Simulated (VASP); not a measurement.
# Cu5C2 in VASP: a series of runs

Aim: see how the results for Cu5C2 move with the level of theory and the settings. Levels: PBE+D4, PBE+TS. Tasks: single point.

Everything below comes from runs of VASP 6.6.1. Logs are shortened: lines on timing, memory, paths and dates and some standing lists are left out, and cuts for length are marked.

## (1) The slab as given

The cell holds a slab with vacuum, 7 atoms: a = 2.556 Å, b = 2.556 Å, c = 24.948 Å, α = 90.00°, β = 90.00°, γ = 120.00°.

The cell was built by a generator and needn't be a form met in nature.

## (2) Single point, PBE+D4

File INCAR:

```
ALGO = Normal ; EDIFF = 1E-6
ENCUT = 520 ; GGA = PE
ISIF = 2 ; ISMEAR = -1
IVDW = 13 ; LASPH = T
LCHARG = F ; LREAL = F
LWAVE = F ; NBANDS = 40
NELM = 60 ; PREC = Accurate
SIGMA = 0.05
```

File KPOINTS:

```
k-points
0
Gamma
  12 12 1
```

File POSCAR:

```
Cu5C2
1.0
    2.5560000000      0.0000000000      0.0000000000
   -1.2780000000      2.2135609321      0.0000000000
    0.0000000000      0.0000000000     24.9480000000
Cu C
5 2
Direct
    0.0000000000      0.0000000000      0.2605419272
    0.3333333333      0.6666666667      0.3441959275
    0.6666666667      0.3333333333      0.4278499278
    0.0000000000      0.0000000000      0.5115039282
    0.3333333333      0.6666666667      0.5951579285
    0.3333333333      0.6666666667      0.7394580728
    0.6666666667      0.3333333333      0.7394580728
```

Potentials or basis: VASP PAW PBE potentials, release 64 (Cu, C).

The run is started by

```sh
$ cat potpaw_PBE.64/Cu/POTCAR potpaw_PBE.64/C/POTCAR > POTCAR
$ mpirun -np 1 vasp_std > vasp.out
```

OUTCAR:

```text
EDIFF = 1E-6
   ENCUT = 520
   GGA = PE
   ISIF = 2
   ISMEAR = -1
   IVDW = 13
   LASPH = T
   LREAL = F
   NELM = 60
   PREC = Accurate

 ion  position               nearest neighbor table
   1  0.000  0.000  0.261-   2 2.56   2 2.56   2 2.56
   2  0.333  0.667  0.344-   3 2.56   1 2.56   3 2.56   1 2.56   1 2.56   3 2.56
   3  0.667  0.333  0.428-   2 2.56   2 2.56   2 2.56   4 2.56   4 2.56   4 2.56
   4  0.000  0.000  0.512-   5 2.56   5 2.56   5 2.56   3 2.56   3 2.56   3 2.56
   5  0.333  0.667  0.595-   4 2.56   4 2.56   4 2.56
   6  0.333  0.667  0.739-   7 1.48   7 1.48   7 1.48
   7  0.667  0.333  0.739-   6 1.48   6 1.48   6 1.48

  LATTYP: Found a hexagonal cell.
 ALAT       =     2.5560000000
 C/A-ratio  =     9.7605633803

  Lattice vectors:

 A1 = (   2.5560000000,   0.0000000000,   0.0000000000)
 A2 = (  -1.2780000000,   2.2135609321,   0.0000000000)
 A3 = (   0.0000000000,   0.0000000000,  24.9480000000)

Analysis of symmetry for initial positions (statically):
=====================================================================
 Subroutine PRICEL returns:
 Original cell was already a primitive cell.

 Routine SETGRP: Setting up the symmetry group for a
 hexagonal supercell.

 Subroutine GETGRP returns: Found  6 space group operations
 (whereof  6 operations were pure point group operations)
 out of a pool of 24 trial point group operations.

The static configuration has the point symmetry C_3v.

Analysis of symmetry for dynamics (positions and initial velocities):
=====================================================================
 Subroutine PRICEL returns:
 Original cell was already a primitive cell.

 Routine SETGRP: Setting up the symmetry group for a
 hexagonal supercell.

 Subroutine GETGRP returns: Found  6 space group operations
 (whereof  6 operations were pure point group operations)
 out of a pool of 24 trial point group operations.

The dynamic configuration has the point symmetry C_3v.

 Subroutine INISYM returns: Found  6 space group operations
 (whereof  6 operations are pure point group operations),
 and found     1 'primitive' translations

----------------------------------------------------------------------------------------

                                     Primitive cell

  volume of cell :     141.1523

  direct lattice vectors                    reciprocal lattice vectors
     2.556000000  0.000000000  0.000000000     0.391236307  0.225880387  0.000000000
    -1.278000000  2.213560932  0.000000000     0.000000000  0.451760774  0.000000000
     0.000000000  0.000000000 24.948000000     0.000000000  0.000000000  0.040083373

  length of vectors
     2.556000000  2.556000000 24.948000000     0.451760774  0.451760774  0.040083373

  position of ions in fractional coordinates (direct lattice)
     0.000000000  0.000000000  0.260541927
     0.333333333  0.666666667  0.344195928
     0.666666667  0.333333333  0.427849928
     0.000000000  0.000000000  0.511503928
     0.333333333  0.666666667  0.595157929
     0.333333333  0.666666667  0.739458073
     0.666666667  0.333333333  0.739458073

  ion indices of the primitive-cell ions
   primitive index   ion index
                 1           1
                 2           2
                 3           3
                 4           4
                 5           5
                 6           6
                 7           7

----------------------------------------------------------------------------------------

 KPOINTS: k-points

Automatic generation of k-mesh.
 Grid dimensions read from file:
 generate k-points for:   12   12    1

 Generating k-lattice:

  Cartesian coordinates                     Fractional coordinates (reciprocal lattice)
     0.032603026  0.018823366  0.000000000     0.083333333 -0.000000000  0.000000000
     0.000000000  0.037646731  0.000000000     0.000000000  0.083333333  0.000000000
     0.000000000  0.000000000  0.040083373     0.000000000  0.000000000  1.000000000

  Length of vectors
     0.037646731  0.037646731  0.040083373

  Shift w.r.t. Gamma in fractional coordinates (k-lattice)
     0.000000000  0.000000000  0.000000000

 Subroutine IBZKPT returns following result:
 ===========================================

 Found     19 irreducible k-points:

 Following reciprocal coordinates:
            Coordinates               Weight
  0.000000  0.000000  0.000000      1.000000
  0.083333 -0.000000  0.000000      6.000000
  0.166667  0.000000  0.000000      6.000000
  0.250000  0.000000  0.000000      6.000000
  0.333333  0.000000  0.000000      6.000000
  0.416667  0.000000  0.000000      6.000000
[... 11 lines left out ...]
  0.333333  0.250000  0.000000     12.000000
  0.333333  0.333333  0.000000      2.000000
   k-points           NKPTS =     19   k-points in BZ     NKDIM =     19   number of bands    NBANDS=     40
   number of dos      NEDOS =    301   number of ions     NIONS =      7
   total plane-waves  NPLWV =  76800
   dimension x,y,z NGX =    20 NGY =   20 NGZ =  192
   dimension x,y,z NGXF=    40 NGYF=   40 NGZF=  384
   ions per type =               5   2
   NGX,Y,Z   is equivalent  to a cutoff of  13.01, 13.01, 12.79 a.u.
   NGXF,Y,Z  is equivalent  to a cutoff of  26.02, 26.02, 25.59 a.u.
 SYSTEM =  unknown system
   PREC   = accura    normal or accurate (medium, high low for compatibility)
   ISTART =      0    job   : 0-new  1-cont  2-samecut
   ICHARG =      2    charge: 1-file 2-atom 10-const
   ISPIN  =      1    spin polarized calculation?
   LNONCOLLINEAR =      F non collinear calculations
   LSORBIT =      F    spin-orbit coupling
   LASPH  =      T    aspherical Exc in radial PAW
   ENCUT  =  520.0 eV  38.22 Ry    6.18 a.u.   4.75  4.75 46.39*2*pi/ulx,y,z
   NELM   =     60;   NELMIN=  2; NELMDL= -5     # of ELM steps
   EDIFF  = 0.1E-05   stopping-criterion for ELM
   LREAL  =      F    real-space projection
   EDIFFG = 0.1E-04   stopping-criterion for IOM
   NSW    =      0    number of steps for IOM
   IBRION =     -1    ionic relax: 0-MD 1-quasi-New 2-CG
   NFREE  =      0    steps in history (QN), initial steepest desc. (CG)
   ISIF   =      2    stress and relaxation
   ISYM   =      2    0-nonsym 1-usesym 2-fastsym
   POTIM  = 0.5000    time-step for ionic-motion
   TEBEG  =    0.0;   TEEND  =   0.0 temperature during run
   PSTRESS=    0.0 pullay stress
   NELECT =      63.0000    total number of electrons
   NUPDOWN=      -1.0000    fix difference up-down
   EMIN   =  10.00;   EMAX   =-10.00  energy-range for DOS
   EFERMI =   0.00;   METHOD = LEGACY
   ISMEAR =    -1;   SIGMA  =   0.05  broadening in eV -4-tet -1-fermi 0-gaus
   EFERMI_NEDOS =   21; number of points for ismear=-14 and -15
   IALGO  =     38    algorithm
   IMIX   =      4    mixing-type and parameters
     AMIX     =   0.40;   BMIX     =  1.00
     AMIX_MAG =   1.60;   BMIX_MAG =  1.00
  volume/ion in A,a.u.               =      20.16       136.08
  Fermi-wavevector in a.u.,A,eV,Ry     =   1.251101  2.364238 21.296565  1.565253
  Thomas-Fermi vector in A             =   2.385064
   LORBIT       =      0    0 simple, 1 ext, 2 COOP (PROOUT), +10 PAW based schemes
   GGA     = PE    functional components
   LHFCALC =     F    Hartree Fock is set to
   AEXX    =    0.0000 exact exchange contribution
   IVDW    =    13    specifies the selected vdW correction
   LEPSILON=     F    determine dielectric tensor
   LRPA    =     F    only Hartree local field effects (RPA)
 non-spin polarized calculation
  energy-cutoff  :      520.00
  volume of cell :      141.15
 maximum number of plane-waves:      3828
 NGX is ok and might be reduce to    20
   NGX =  9   NGY =  9   NGZ = 93

 number of electron      63.0000005 magnetization

 Free energy of the ion-electron system (eV)
  ---------------------------------------------------
  ext. energy  EPLUGINS =         0.00000000
  ---------------------------------------------------
  free energy    TOTEN  =       -35.99537108 eV

  energy without entropy =      -35.97761263  energy(sigma->0) =      -35.98649185

 E-fermi :   1.6671     XC(G=0):  -7.3910

 val. band max:        1.6357807383   @ k =   0.3333   0.3333   0.0000
 cond. band min:       1.6969405252   @ k =   0.2500   0.0833   0.0000
 fundamental gap:      0.0611597869
 Fermi energy:         1.6670637824

 k-point     1 :       0.0000    0.0000    0.0000
  band No.  band energies     occupation
      1     -17.0230      2.00000
      2      -7.3223      2.00000
      3      -6.4821      2.00000
      4      -5.4099      2.00000
      5      -5.0632      2.00000
      6      -3.8860      2.00000
[... 32 lines left out ...]
     39       7.9832      0.00000
     40       8.7512      0.00000

 k-point     2 :       0.0833   -0.0000    0.0000
  band No.  band energies     occupation
      1     -16.8692      2.00000
      2      -7.0998      2.00000
      3      -6.2662      2.00000
      4      -5.2234      2.00000
      5      -4.8664      2.00000
      6      -3.7036      2.00000
[... 32 lines left out ...]
     39       8.1760      0.00000
     40       8.9331      0.00000

 k-point     3 :       0.1667    0.0000    0.0000
  band No.  band energies     occupation
      1     -16.4096      2.00000
      2      -6.4492      2.00000
      3      -5.6413      2.00000
      4      -4.6772      2.00000
      5      -4.3092      2.00000
      6      -3.6113      2.00000
[... 638 lines left out ...]
  band No.  band energies     occupation
      1     -11.7356      2.00000
      2      -9.9279      2.00000
      3      -7.4231      2.00000
      4      -2.5149      2.00000
      5      -2.4945      2.00000
      6      -2.3408      2.00000
[... 32 lines left out ...]
     39       8.3481      0.00000
     40       8.8553      0.00000

 k-point    19 :       0.3333    0.3333    0.0000
  band No.  band energies     occupation
      1     -10.6259      2.00000
      2     -10.6259      2.00000
      3      -8.1404      2.00000
      4      -2.2797      2.00000
      5      -2.2276      2.00000
      6      -2.2258      2.00000
[... 32 lines left out ...]
     39       7.6610      0.00000
     40       8.3005      0.00000

------------------------ aborting loop because EDIFF is reached ----------------------------------------

  DFT-D4 for vdW energy calculation

  Edisp (eV):   -2.64345

  FORCE on cell =-STRESS in cart. coord.  units (eV):
  Direction    XX          YY          ZZ          XY          YZ          ZX
  --------------------------------------------------------------------------------------
  -------------------------------------------------------------------------------------
  Total      -7.19430    -7.19430    -2.14461     0.00000    -0.00000     0.00000
  in kB     -81.66037   -81.66037   -24.34277     0.00000    -0.00000     0.00000
  external pressure =      -62.55 kB  Pullay stress =        0.00 kB

 VOLUME and BASIS-vectors are now :
 -----------------------------------------------------------------------------
  energy-cutoff  :      520.00
  volume of cell :      141.15
      direct lattice vectors                 reciprocal lattice vectors
     2.556000000  0.000000000  0.000000000     0.391236307  0.225880387  0.000000000
    -1.278000000  2.213560932  0.000000000     0.000000000  0.451760774  0.000000000
     0.000000000  0.000000000 24.948000000     0.000000000  0.000000000  0.040083373

 POSITION                                       TOTAL-FORCE (eV/Angst)
 -----------------------------------------------------------------------------------
      0.00000      0.00000      6.50000        -0.000000      0.000000      0.161497
     -0.00000      1.47571      8.58700         0.000000     -0.000000      0.085565
      1.27800      0.73785     10.67400         0.000000     -0.000000      0.002107
      0.00000      0.00000     12.76100        -0.000000     -0.000000     -0.075076
     -0.00000      1.47571     14.84800         0.000000     -0.000000     -0.091939
     -0.00000      1.47571     18.44800        -0.000000     -0.000000     -0.046215
      1.27800      0.73785     18.44800        -0.000000     -0.000000     -0.035939
 -----------------------------------------------------------------------------------
    total drift:                                0.000003      0.000000      0.000226

  FREE ENERGIE OF THE ION-ELECTRON SYSTEM (eV)
  ---------------------------------------------------
  free  energy   TOTEN  =       -38.6388220447 eV

  energy  without entropy=      -38.6210635887  energy(sigma->0) =      -38.62994282
```

It took 1.7 min on 1 thread of Intel Xeon 6975P-C (Granite Rapids), shared host; peak memory 0.3 GiB.

Results:

```
Free energy                : -38.6388 eV
Largest force              : 0.161 eV/Å
Band gap on the k mesh     : none (metal or under the smearing width)
Dispersion energy per atom : -0.378 eV
```

Forces in eV/Å, atoms in the order of the input:
```
Cu   0.000  0.000  0.161
Cu   0.000  0.000  0.086
Cu   0.000  0.000  0.002
Cu   0.000  0.000 -0.075
Cu   0.000  0.000 -0.092
C    0.000  0.000 -0.046
C    0.000  0.000 -0.036
```

## (3) Single point, PBE+TS

Changes to INCAR since step 2:

```diff
@@ -3,3 +3,3 @@
 ISIF = 2 ; ISMEAR = -1
-IVDW = 13 ; LASPH = T
+IVDW = 2 ; LASPH = T
 LCHARG = F ; LREAL = F
```

KPOINTS is that of step 2.

POSCAR is that of step 2.

Potentials or basis: VASP PAW PBE potentials, release 64 (Cu, C).

The run is started by

```sh
$ cat potpaw_PBE.64/Cu/POTCAR potpaw_PBE.64/C/POTCAR > POTCAR
$ mpirun -np 1 vasp_std > vasp.out
```

OUTCAR:

```text
EDIFF = 1E-6
   ENCUT = 520
   GGA = PE
   ISIF = 2
   ISMEAR = -1
   IVDW = 2
   LASPH = T
   LREAL = F
   NELM = 60
   PREC = Accurate
  IVDW =   2

 ion  position               nearest neighbor table
   1  0.000  0.000  0.261-   2 2.56   2 2.56   2 2.56
   2  0.333  0.667  0.344-   3 2.56   1 2.56   3 2.56   1 2.56   1 2.56   3 2.56
   3  0.667  0.333  0.428-   2 2.56   2 2.56   2 2.56   4 2.56   4 2.56   4 2.56
   4  0.000  0.000  0.512-   5 2.56   5 2.56   5 2.56   3 2.56   3 2.56   3 2.56
   5  0.333  0.667  0.595-   4 2.56   4 2.56   4 2.56
   6  0.333  0.667  0.739-   7 1.48   7 1.48   7 1.48
   7  0.667  0.333  0.739-   6 1.48   6 1.48   6 1.48

  LATTYP: Found a hexagonal cell.
 ALAT       =     2.5560000000
 C/A-ratio  =     9.7605633803

  Lattice vectors:

 A1 = (   2.5560000000,   0.0000000000,   0.0000000000)
 A2 = (  -1.2780000000,   2.2135609321,   0.0000000000)
 A3 = (   0.0000000000,   0.0000000000,  24.9480000000)

Analysis of symmetry for initial positions (statically):
[... 1000 lines left out ...]
     40       8.3005      0.00000

------------------------ aborting loop because EDIFF is reached ----------------------------------------

  Hirshfeld charges:
            ion         q(e)
   ------------------------------
      1     Cu      -0.00511150
      2     Cu       0.00622627
      3     Cu      -0.00371810
      4     Cu       0.00621841
      5     Cu       0.00545204
      6     C       -0.00492187
      7     C       -0.00414524

  Tkatchenko/Scheffler method for vdW energy calculation

  Number of pair interactions contributing to vdW energy:  102039

  Edisp (eV):   -2.44963

  FORCE on cell =-STRESS in cart. coord.  units (eV):
  Direction    XX          YY          ZZ          XY          YZ          ZX
  --------------------------------------------------------------------------------------
  -------------------------------------------------------------------------------------
  Total      -8.15150    -8.15150    -2.63872     0.00000    -0.00000     0.00000
  in kB     -92.52523   -92.52523   -29.95137     0.00000    -0.00000     0.00000
  external pressure =      -71.67 kB  Pullay stress =        0.00 kB

 VOLUME and BASIS-vectors are now :
 -----------------------------------------------------------------------------
  energy-cutoff  :      520.00
  volume of cell :      141.15
      direct lattice vectors                 reciprocal lattice vectors
     2.556000000  0.000000000  0.000000000     0.391236307  0.225880387  0.000000000
    -1.278000000  2.213560932  0.000000000     0.000000000  0.451760774  0.000000000
     0.000000000  0.000000000 24.948000000     0.000000000  0.000000000  0.040083373

 POSITION                                       TOTAL-FORCE (eV/Angst)
 -----------------------------------------------------------------------------------
      0.00000      0.00000      6.50000        -0.000000      0.000000      0.168544
     -0.00000      1.47571      8.58700         0.000000      0.000000      0.167077
      1.27800      0.73785     10.67400        -0.000000      0.000000      0.007369
      0.00000      0.00000     12.76100        -0.000000      0.000000     -0.139878
     -0.00000      1.47571     14.84800         0.000000     -0.000000     -0.101642
     -0.00000      1.47571     18.44800        -0.000000      0.000000     -0.051147
      1.27800      0.73785     18.44800        -0.000000      0.000000     -0.050323
 -----------------------------------------------------------------------------------
    total drift:                                0.000003      0.000000      0.000226

  FREE ENERGIE OF THE ION-ELECTRON SYSTEM (eV)
  ---------------------------------------------------
  free  energy   TOTEN  =       -38.4450040562 eV

  energy  without entropy=      -38.4272456002  energy(sigma->0) =      -38.43612483
```

It took 1.8 min on 1 thread of Intel Xeon 6975P-C (Granite Rapids), shared host; peak memory 0.3 GiB.

What came out:

| Property | Result |
| --- | --- |
| Free energy | -38.4450 eV |
| Largest force | 0.169 eV/Å |
| Band gap on the k mesh | none (metal or under the smearing width) |
| Hirshfeld charges | Cu -0.01, +0.01, -0.00; C -0.00 e |
| Dispersion energy per atom | -0.350 eV |

Forces in eV/Å, atoms in the order of the input:
```
Cu   0.000  0.000  0.169
Cu   0.000  0.000  0.167
Cu   0.000  0.000  0.007
Cu   0.000  0.000 -0.140
Cu   0.000  0.000 -0.102
C    0.000  0.000 -0.051
C    0.000  0.000 -0.050
```

Caveat: atom-pairwise D2, TS and ULG terms overbind metals.
